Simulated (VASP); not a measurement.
VASP runs on TlBr (CsCl type) share one base input (PBE GGA, plane waves, VASP's PBE PAW potentials (set 64)) and change the settings named in each case.

File POSCAR:
```
TlBr
1
    3.9900000000     0.0000000000     0.0000000000
    0.0000000000     3.9900000000     0.0000000000
    0.0000000000     0.0000000000     3.9900000000
Tl Br
1 1
Direct
  0.0000000000   0.0000000000   0.0000000000
  0.5000000000   0.5000000000   0.5000000000
```

### INCAR
```
! general
SYSTEM =TlBr
PREC   =Accurate
ENCUT  =400   ! plane-wave cut-off (eV)
LREAL  =.FALSE.
LASPH  =.TRUE.

! electronic loop
EDIFF  =1E-6   ! SCF stop (eV)
NELM   =100   ! most electronic steps
ALGO   =Normal
LMAXMIX=4

! smearing
ISMEAR =0   ! Gaussian
SIGMA  =0.05   ! width (eV)

! functional
GGA    =PE   ! PBE

! ions
ISIF   =2   ! forces and stress, cell fixed

! output
LWAVE  =.FALSE.
LCHARG =.FALSE.
```

### KPOINTS
```
Automatic mesh
0
Gamma
6 6 6
0 0 0
```

POTCAR, in this order: Tl_d Br (PBE.64 set). Program: vasp_std.

```
change                                                  E(σ→0) (eV/atom)  irreducible k-points
------------------------------------------------------  ----------------  --------------------
base run                                                         -2.7677                    20
KGAMMA = .TRUE., KSPACING = 0.3, KPOINTS file removed            -2.7677                    20
KGAMMA = .TRUE., KSPACING = 0.35, KPOINTS file removed               [?]                    10
KGAMMA = .FALSE., KSPACING = 0.5, KPOINTS file removed           -2.7705                     4
KGAMMA = .TRUE., KSPACING = 0.16, KPOINTS file removed           -2.7680                    56
KGAMMA = .TRUE., KSPACING = 0.6, KPOINTS file removed            -2.7637                     4
```

Problem. Complete the blanks.

Solution. 
- KGAMMA = .TRUE., KSPACING = 0.35, KPOINTS file removed, E(σ→0) (eV/atom): -2.7679

Unless said otherwise, spin-orbit coupling is left out, though it shifts the bands of the heavy elements here.

Left out are runs that ran out of time, are held back, or changed the cell or the kind of run, fixed moments of cells without a moment, rows past the twelfth, gaps on odd meshes, pressures of charged cells and columns that move by less than the noise.

The compound is TlBr in the CsCl type structure. The cell was not relaxed at this level.
